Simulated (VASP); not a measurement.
Energy against volume of HgSe (zinc blende). Level of theory: RPBE GGA, VASP's PBE PAW potentials (set 64) (plane waves; VASP 6.6.1). Settings: 520 eV cut-off, 10×10×10 Γ-centred mesh, first-order Methfessel-Paxton smearing of 0.10 eV, potentials Hg Se.

```csv
V (Å³/atom),E (eV/atom)
31.216,-1.70133
32.182,-1.70513
33.147,-1.70240
34.113,-1.69421
```

**Question.** Fit these four points and predict the energy of the run at 30.251 Å³/atom.

**Answer.** A cubic in V^(−2/3), the third-order Birch-Murnaghan form, passes through the four points with V0 = 32.23 Å³/atom and B0 = 36 GPa, and gives -1.6897 eV/atom there. The run gave -1.6897 eV/atom, +0.1 meV/atom from the fit; all five points give B0 = 36 GPa.

The compound is HgSe in the zinc blende structure. It was relaxed first, which changed the volume by +15 %.
